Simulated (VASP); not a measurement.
Level of theory: PBE GGA with spin-orbit coupling, VASP's PBE PAW potentials (set 64) (plane waves; VASP).

A VASP calculation is set up with these files.

### INCAR
```
SYSTEM = Nb3Sn
PREC = Accurate; ENCUT = 300; LREAL = .False.
LASPH = .True.
EDIFF = 1E-6; NELM = 100; ALGO = Normal
LMAXMIX = 4
ISMEAR = 0; SIGMA = 0.1
GGA = PE; GGA_COMPAT = .False.
MAGMOM = 0.0 0.0 0.0 0.0 0.0 0.0 0.0 0.0 0.0 0.0 0.0 0.0 0.0 0.0 0.0 0.0 0.0 0.0 0.0 0.0 0.0 0.0 0.0 0.0
LSORBIT = .True.; LNONCOLLINEAR = .True.
ISIF = 2
LWAVE = .False.; LCHARG = .False.; LORBIT = 11
```

**KPOINTS**
```
kpoints
0
Gamma
  5 5 5
0 0 0
```

POSCAR:
```
Nb3Sn
1
    5.4001690000     0.0000000000     0.0000000000
    0.0000000000     5.4001690000     0.0000000000
    0.0000000000     0.0000000000     5.4001690000
Nb Sn
6 2
Direct
  0.2500000000   0.0000000000   0.5000000000
  0.7500000000   0.0000000000   0.5000000000
  0.5000000000   0.7500000000   0.0000000000
  0.5000000000   0.2500000000   0.0000000000
  0.0000000000   0.5000000000   0.7500000000
  0.0000000000   0.5000000000   0.2500000000
  0.0000000000   0.0000000000   0.0000000000
  0.5000000000   0.5000000000   0.5000000000
```

POTCAR, in this order: Nb_sv Sn_d (PBE.64 set). Program: vasp_ncl.

Task: What will the output report for the number of irreducible k-points (NKPTS), largest plane-wave count, number of space-group operations, FFT grid (NGX, NGY, NGZ)?

Result: 
The number of irreducible k-points (NKPTS) comes out as 10. The largest plane-wave count comes out as 3752, the number of space-group operations is 48 and the FFT grid (NGX, NGY, NGZ) is 32 × 32 × 32.

The structure comes from a computed database's Nb3Sn entry; how it stands against other phases isn't given here. The cell was not relaxed at this level. The run is one of a series of settings (GGA_COMPAT = .FALSE., LNONCOLLINEAR = .TRUE., LSORBIT = .TRUE., MAGMOM = 0.0 0.0 0.0 0.0 0.0 0.0 0.0 0.0 0.0 0.0 0.0 0.0 0.0 0.0 0.0 0.0 0.0 0.0 0.0 0.0 0.0 0.0 0.0 0.0, program vasp_ncl against the base run), some of them coarse on purpose.
